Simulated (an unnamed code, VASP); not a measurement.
# Ga4SbAs3 in two plane-wave programs, part 2 of 2

One calculation is typed for both programs; each brings its own data sets. How far apart do they land? The cell is taken from a series of runs on this material, whose earlier steps may have relaxed, scaled, displaced or heated it; both programs get it as it stands.

VASP 6.6.1 and the unnamed code.

So far: Set-up; the unnamed code: relaxation of cell and atoms, PBEsol.

### 3. VASP: relaxation of cell and atoms, PBEsol

Level of this step: PBEsol; plane waves and PAW (Sb, As, Ga_d) (VASP).

The same cell, functional, mesh and smearing now go to VASP, with its own data sets.

Lines of VASP's logs that name or quote its potential files are left out.

File INCAR:

```
SYSTEM = Ga4SbAs3
PREC = Accurate
ENCUT = 500
EDIFF = 1E-07
NELM = 120
ISMEAR = -1
SIGMA = 0.02
LREAL = .FALSE.
ALGO = Normal
GGA = PS
NBANDS = 89
LORBIT = 11
LWAVE = .FALSE.
LCHARG = .FALSE.
ISIF = 3
IBRION = 2
NSW = 80
EDIFFG = -0.005
LASPH = .TRUE.
GGA_COMPAT = .FALSE.
NELMIN = 4
EFERMI = MIDGAP
KPAR = 4
```

File POSCAR:

```
Ga4SbAs3
1.0
    0.0000000000      5.7637500000      5.7637500000
    5.7637500000      0.0000000000      5.7637500000
    5.7637500000      5.7637500000      0.0000000000
Sb As Ga
2 6 8
Direct
    0.3750000000      0.3750000000      0.3750000000
    0.3750000000      0.3750000000      0.8750000000
    0.3750000000      0.8750000000      0.3750000000
    0.3750000000      0.8750000000      0.8750000000
    0.8750000000      0.3750000000      0.3750000000
    0.8750000000      0.3750000000      0.8750000000
    0.8750000000      0.8750000000      0.3750000000
    0.8750000000      0.8750000000      0.8750000000
    0.0000000000      0.0000000000      0.0000000000
    0.0000000000      0.0000000000      0.5000000000
    0.0000000000      0.5000000000      0.0000000000
    0.0000000000      0.5000000000      0.5000000000
    0.5000000000      0.0000000000      0.0000000000
    0.5000000000      0.0000000000      0.5000000000
    0.5000000000      0.5000000000      0.0000000000
    0.5000000000      0.5000000000      0.5000000000
```

File KPOINTS:

```
Automatic mesh
0
Gamma
4 4 4
0 0 0
```

PAW data sets: Sb, As and Ga_d (PBE family, release 64).

Launch:

```console
$ mpirun -np 4 vasp_std
```

Numbers of over 12 decimals in the logs are rounded to 6 here.

Output:

```text
[banner, memory and clock lines left out]
running    4 mpi-ranks, on    1 nodes
 distrk:  each k-point on    1 cores,    4 groups
 distr:  one band on    1 cores,    1 groups

 POSCAR found type information on POSCAR SbAsGa
 POSCAR found :  3 types and      16 ions
|                                                                             |
|               ----> ADVICE to this user running VASP <----                  |
|                                                                             |
|     You enforced a specific xc type in the INCAR file but a different       |
|     [... a line on the potential file left out ...]
|     I HOPE YOU KNOW WHAT YOU ARE DOING!                                     |
|                                                                             |

 LDA part: xc-table for (Slater+PW92), standard interpolation
 POSCAR, INCAR and KPOINTS ok, starting setup
 FFT: planning ... GRIDC
 FFT: planning ... GRID_SOFT
 FFT: planning ... GRID
 WAVECAR not read
 entering main loop
       N       E                     dE             d eps       ncg     rms          rms(c)
DAV:   1     0.145849962416E+04    0.14585E+04   -0.59322E+04  3542   0.219E+03
DAV:   2     0.243291655792E+03   -0.12152E+04   -0.11647E+04  3324   0.642E+02
DAV:   3    -0.452207391928E+02   -0.28851E+03   -0.27171E+03  3952   0.204E+02
DAV:   4    -0.698615301002E+02   -0.24641E+02   -0.24139E+02  3708   0.586E+01
DAV:   5    -0.713648649977E+02   -0.15033E+01   -0.14952E+01  4358   0.151E+01    0.883E+00
DAV:   6    -0.702152028016E+02    0.11497E+01   -0.20682E+00  4630   0.118E+01    0.526E+00
DAV:   7    -0.699937966518E+02    0.22141E+00   -0.10479E+00  3710   0.432E+00    0.137E+00
DAV:   8    -0.699873775350E+02    0.64191E-02   -0.20041E-01  3712   0.430E+00    0.363E-01
DAV:   9    -0.699901849966E+02   -0.28075E-02   -0.30863E-02  4110   0.237E+00    0.133E-01
DAV:  10    -0.699910082088E+02   -0.82321E-03   -0.82936E-03  4223   0.669E-01    0.689E-02
DAV:  11    -0.699913787616E+02   -0.37055E-03   -0.21827E-03  3528   0.563E-01    0.310E-02
DAV:  12    -0.699914087649E+02   -0.30003E-04   -0.40550E-04  3752   0.274E-01    0.129E-02
DAV:  13    -0.699914277193E+02   -0.18954E-04   -0.25421E-04  4622   0.872E-02    0.104E-02
DAV:  14    -0.699914273795E+02    0.33983E-06   -0.17127E-05  4830   0.605E-02    0.418E-03
DAV:  15    -0.699914289383E+02   -0.15589E-05   -0.13970E-05  3853   0.302E-02    0.192E-03
DAV:  16    -0.699914291810E+02   -0.24267E-06   -0.29365E-06  4184   0.132E-02    0.184E-03
DAV:  17    -0.699914293966E+02   -0.21561E-06   -0.21264E-06  2900   0.839E-03    0.160E-03
DAV:  18    -0.699914294158E+02   -0.19223E-07   -0.31867E-07  2430   0.167E-02
   1 F= -.69991429E+02 E0= -.69991259E+02  d E =-.699914E+02
[... from here on, the cycles between the ionic steps are left out ...]
   2 F= -.70332738E+02 E0= -.70332355E+02  d E =-.341308E+00
   3 F= -.70350933E+02 E0= -.70350642E+02  d E =-.359504E+00
   4 F= -.70383829E+02 E0= -.70383701E+02  d E =-.328960E-01
   5 F= -.70385108E+02 E0= -.70384960E+02  d E =-.341748E-01
   6 F= -.70385094E+02 E0= -.70384943E+02  d E =-.341608E-01
   7 F= -.70386979E+02 E0= -.70386863E+02  d E =-.188472E-02
   8 F= -.70387349E+02 E0= -.70387252E+02  d E =-.225537E-02
   9 F= -.70387460E+02 E0= -.70387372E+02  d E =-.110117E-03
  10 F= -.70387466E+02 E0= -.70387377E+02  d E =-.116927E-03
 curvature:  -0.51 expect dE=-0.163E-04 dE for cont linesearch -0.157E-09
 trial: gam= 0.13068 g(F)=  0.204E-04 g(S)=  0.112E-04 ort = 0.284E-06 (trialstep = 0.112E+01)
 search vector abs. value=  0.362E-04
 bond charge predicted
       N       E                     dE             d eps       ncg     rms          rms(c)
DAV:   1    -0.703875151006E+02   -0.48717E-04   -0.23140E-03  3651   0.186E-01    0.371E-02
DAV:   2    -0.703874994461E+02    0.15654E-04   -0.15019E-04  3794   0.843E-02    0.211E-02
DAV:   3    -0.703874889064E+02    0.10540E-04   -0.38624E-05  4944   0.292E-02    0.407E-03
DAV:   4    -0.703874894653E+02   -0.55880E-06   -0.81075E-06  3578   0.141E-02    0.184E-03
DAV:   5    -0.703874894183E+02    0.46952E-07   -0.28598E-07  2760   0.331E-03
  11 F= -.70387489E+02 E0= -.70387402E+02  d E =-.230525E-04
 trial-energy change:   -0.000023  1 .order   -0.000023   -0.000035   -0.000011
 step:   1.6474(harm=  1.6474)  dis= 0.00084  next Energy=   -70.387492 (dE=-0.261E-04)
 reached required accuracy - stopping structural energy minimisation
```

Parts of OUTCAR (step 3):

```text
ion  position               nearest neighbor table
   1  0.375  0.375  0.375-  12 2.50  14 2.50  15 2.50  16 2.50
   2  0.375  0.375  0.875-  11 2.50  13 2.50  16 2.50  15 2.50
   3  0.375  0.875  0.375-  10 2.50  13 2.50  16 2.50  14 2.50
   4  0.375  0.875  0.875-   9 2.50  14 2.50  15 2.50  13 2.50
   5  0.875  0.375  0.375-  10 2.50  11 2.50  16 2.50  12 2.50
   6  0.875  0.375  0.875-   9 2.50  12 2.50  15 2.50  11 2.50
   7  0.875  0.875  0.375-   9 2.50  12 2.50  14 2.50  10 2.50
   8  0.875  0.875  0.875-  10 2.50  11 2.50  13 2.50   9 2.50
   9  0.000  0.000  0.000-   4 2.50   6 2.50   7 2.50   8 2.50
  10  0.000  0.000  0.500-   3 2.50   5 2.50   8 2.50   7 2.50
  11  0.000  0.500  0.000-   2 2.50   5 2.50   8 2.50   6 2.50
  12  0.000  0.500  0.500-   1 2.50   6 2.50   7 2.50   5 2.50
  13  0.500  0.000  0.000-   2 2.50   3 2.50   8 2.50   4 2.50
  14  0.500  0.000  0.500-   1 2.50   4 2.50   7 2.50   3 2.50
  15  0.500  0.500  0.000-   1 2.50   4 2.50   6 2.50   2 2.50
  16  0.500  0.500  0.500-   2 2.50   3 2.50   5 2.50   1 2.50

  LATTYP: Found a face centered cubic cell.
 ALAT       =    11.5275000000

 Subroutine GETGRP returns: Found  4 space group operations
 (whereof  4 operations were pure point group operations)

The static configuration has the point symmetry C_2v.

 Found     18 irreducible k-points:

   k-points           NKPTS =     18   k-points in BZ     NKDIM =     18   number of bands    NBANDS=     89

   dimension x,y,z NGX =    60 NGY =   60 NGZ =   60
   dimension x,y,z NGXF=   120 NGYF=  120 NGZF=  120

   ENCUT  =  500.0 eV  36.75 Ry    6.06 a.u.  14.86 14.86 14.86*2*pi/ulx,y,z

   NELECT =     144.0000    total number of electrons

 k-points in reciprocal lattice and weights: Automatic mesh
   0.00000000  0.00000000  0.00000000       0.016
   0.25000000  0.00000000  0.00000000       0.062
   0.00000000  0.00000000  0.25000000       0.062
   0.50000000  0.00000000  0.00000000       0.031
   0.00000000  0.00000000  0.50000000       0.031
   0.25000000  0.25000000  0.00000000       0.031
   0.00000000  0.25000000  0.25000000       0.062
   0.50000000  0.25000000  0.00000000       0.062
   0.00000000  0.50000000  0.25000000       0.125
[...]
-0.25000000  0.50000000  0.25000000       0.062
   0.25000000 -0.25000000  0.50000000       0.031

 average (electrostatic) potential at core
       1 -87.6860       2 -87.6860       3 -50.1280       4 -50.1280       5 -50.1280
       6 -50.1280       7 -50.1722       8 -50.1722       9 -66.2091      10 -66.2091
      11 -66.0602      12 -66.0602      13 -66.0602      14 -66.0602      15 -65.9178
      16 -65.9178

 E-fermi :   4.1940

 k-point     1 :       0.0000    0.0000    0.0000
  band No.  band energies     occupation
    ...
     68       3.0482      2.00000
     69       3.1929      2.00000
     70       3.9484      1.99999
     71       4.0801      1.99330
     72       4.1195      1.95280
     73       4.2644      0.05751
     74       4.5214      0.00000
     75       4.5771      0.00000
     76       4.8665      0.00000
     77       5.0576      0.00000
    ...

 k-point     2 :       0.2500    0.0000    0.0000
  band No.  band energies     occupation
    ...
     68       2.7562      2.00000
     69       2.9396      2.00000
     70       3.0205      2.00000
     71       3.8791      2.00000
     72       4.0397      1.99911
     73       4.7215      0.00000
     74       5.2477      0.00000
     75       5.4287      0.00000
     76       5.4602      0.00000
     77       5.5044      0.00000
    ...

 k-point     3 :       0.0000    0.0000    0.2500
  band No.  band energies     occupation
    ...
     68       2.6229      2.00000
     69       3.0700      2.00000
     70       3.1601      2.00000
     71       3.8416      2.00000
     72       3.8954      2.00000
     73       4.8066      0.00000
     74       5.0976      0.00000
     75       5.4946      0.00000
     76       5.5353      0.00000
     77       5.5378      0.00000
    ...

  Total        0.0088531      0.0088531      0.0234976     -0.0090531      0.0000000      0.0000000
  in kB        0.0366821      0.0366821      0.0973601     -0.0375108      0.0000000      0.0000000
  external PRESSURE =       0.0569081 kB  Pullay stress =       0.0000000 kB

  energy-cutoff  :      500.00
  volume of cell :      386.68
      direct lattice vectors                 reciprocal lattice vectors
    -0.004081695  5.780333215  5.786525851    -0.086439166  0.086439166  0.086407633
     5.780333215 -0.004081695  5.786525851     0.086439166 -0.086439166  0.086407633
     5.776251519  5.776251519  0.000000000     0.086561328  0.086561328 -0.086407633

 POSITION                                       TOTAL-FORCE (eV/Angst)
 -----------------------------------------------------------------------------------
      4.33219      4.33219      4.33420        -0.000000     -0.000000      0.004624
      7.22031      7.22031      4.33420        -0.000000     -0.000000      0.004624
      7.22247      4.33004      7.23403         0.000826     -0.000826     -0.000748
     10.11059      7.21816      7.23403         0.000826     -0.000826     -0.000748
      4.33004      7.22247      7.23403        -0.000826      0.000826     -0.000748
      7.21816     10.11059      7.23403        -0.000826      0.000826     -0.000748
      7.22031      7.22031     10.12357         0.000000      0.000000     -0.002741
     10.10844     10.10844     10.12357         0.000000      0.000000     -0.002741
      5.77625      5.77625     11.56462         0.000000      0.000000     -0.002742
      8.66438      8.66438     11.56462         0.000000      0.000000     -0.002742
      2.94153      5.72284      8.63142        -0.002197      0.002197     -0.000638
      5.82966      8.61097      8.63142        -0.002197      0.002197     -0.000638
      5.72284      2.94153      8.63142         0.002197     -0.002197     -0.000638
      8.61097      5.82966      8.63142         0.002197     -0.002197     -0.000638
      8.66438      8.66438      5.89850        -0.000000     -0.000000      0.003631
      5.77625      5.77625      5.89850        -0.000000     -0.000000      0.003631
 -----------------------------------------------------------------------------------
    total drift:                                0.000001      0.000001     -0.000743

  FREE ENERGIE OF THE ION-ELECTRON SYSTEM (eV)
  ---------------------------------------------------
  free  energy   TOTEN  =       -70.3874894183 eV

  energy  without entropy=      -70.3873141641  energy(sigma->0) =      -70.38740179

 reached required accuracy - stopping structural energy minimisation

 total charge
# of ion       s       p       d       tot
------------------------------------------
    1        1.123   1.405   0.031   2.558
    2        1.123   1.405   0.031   2.558
    3        1.217   1.559   0.030   2.806
    4        1.217   1.559   0.030   2.806
    5        1.217   1.559   0.030   2.806
    6        1.217   1.559   0.030   2.806
    7        1.218   1.553   0.029   2.801
    8        1.218   1.553   0.029   2.801
    9        0.888   0.731   9.982  11.601
   10        0.888   0.731   9.982  11.601
   11        0.890   0.786   9.984  11.661
   12        0.890   0.786   9.984  11.661
   13        0.890   0.786   9.984  11.661
   14        0.890   0.786   9.984  11.661
   15        0.895   0.836   9.985  11.716
   16        0.895   0.836   9.985  11.716
--------------------------------------------------
tot         16.679  18.429  80.110 115.217

[... 3 further parts left out ...]
```

The gap is read on the k-mesh alone, so it is an upper bound where the band edges lie off the mesh. The PAW data sets were made with PBE, which is usual practice but a small mismatch for other functionals. The run keeps the 4 symmetry operations of its start, so it cannot find a distortion of lower symmetry.

### 4. Side by side

Known differences besides the potentials themselves: the data sets hold 224 valence electrons in the unnamed code (on its PAW soft_1 files) and 144 in VASP; the cutoff is 600 eV in the unnamed code and 500 eV in VASP; the unnamed code makes its cores anew for this functional, VASP keeps those of its PBE data sets; the unnamed code adds a Pulay correction to the stress that steers its cell, VASP none. Total energies have different zeros and are not compared.

The two programs side by side:

| quantity | unnamed code | VASP | difference |
| --- | --- | --- | --- |
| volume (Å³) | 386.00 | 386.68 | -0.18 % |
| edge a after relaxation, in the typed setting (Å) | 8.175 | 8.179 | -0.06 % |
| edge c after relaxation, in the typed setting (Å) | 8.163 | 8.169 | -0.07 % |

### 5. What came out

```
difference in volume (relaxation of cell and atoms, PBEsol) : -0.18 %
```

What this shows: The difference in volume is -0.18 % (relaxation of cell and atoms, PBEsol), within the 1.2 % picked in this series as the mark of a large difference, as far as the stopping tolerances let one tell. The data sets hold unlike numbers of valence electrons (224 in the unnamed code and 144 in VASP), so part of the differences may come from the potentials. 1 further pair of this series is not shown here. How closely two codes agree says nothing of how well the functional describes the real material.

[Lines on the potential files, build, host, timing and source positions are cut from VASP's logs without a mark.]

[Logs are printed without paths, hosts, clocks, repeated set-up lines and the standing remarks that a program may print on its own settings, such as how far it seeks lower states.]

[Hosts, paths, dates, database ids (printed as entryN), source tags and the programs' standing remarks are cut or masked in the printed files.]

[VASP runs that did not converge can be left out without a line of their own.]
